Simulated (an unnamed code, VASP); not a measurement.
Li2Pd: VASP beside the unnamed code

```
Pd Li
1.0
     0.00000    2.89830    2.89830
     2.89830    0.00000    2.89830
     2.89830    2.89830    0.00000
Pd Li
1 2
Cartesian
  0.0000 0.0000 0.0000
  1.4491 1.4491 1.4491
  4.3474 4.3474 4.3474
```

Alike in both runs: task electric field gradients; functional LDA; k mesh 11 × 11 × 11; occupations fermi-dirac, width 0.05 eV; no spin polarisation.

```csv
,VASP,unnamed code
version,VASP 6.6.1,unnamed code
potentials or method,"VASP PAW LDA potentials, release 64 (Pd, Li_sv)","PAW with the unnamed code's default frozen-core files, scalar-relativistic"
plane-wave cutoff (eV),520,420
valence electrons in the cell,16,24
```

|  | VASP | unnamed code | unnamed code less VASP |
| --- | --- | --- | --- |
| Vzz of the field gradient on the site that differs most (V/Å²) | 0.0 | 0.0 | -0.01 |

The two sets of potentials don't hold the same shells in valence. The unnamed code warned: «gradients_without_spin_orbit».

Cost of the runs:

|  | VASP | unnamed code |
| --- | --- | --- |
| wall time | not given | 15 s |
| run on | 1 core | 1 thread |
| processor | Intel Xeon Platinum 8375C (Ice Lake) | Arm Neoverse V2 |
| launch command | `mpirun -np 1 vasp_std > vasp.out` | `dft run input.yaml --threads 1 --pin off --max-ram 3072MiB --backend cpu --events-out ev --progress --plain --runs-dir out` |

Each run was timed once on a shared host, so it is rough. A run may also have computed things that aren't shown. The unnamed code was a development build.
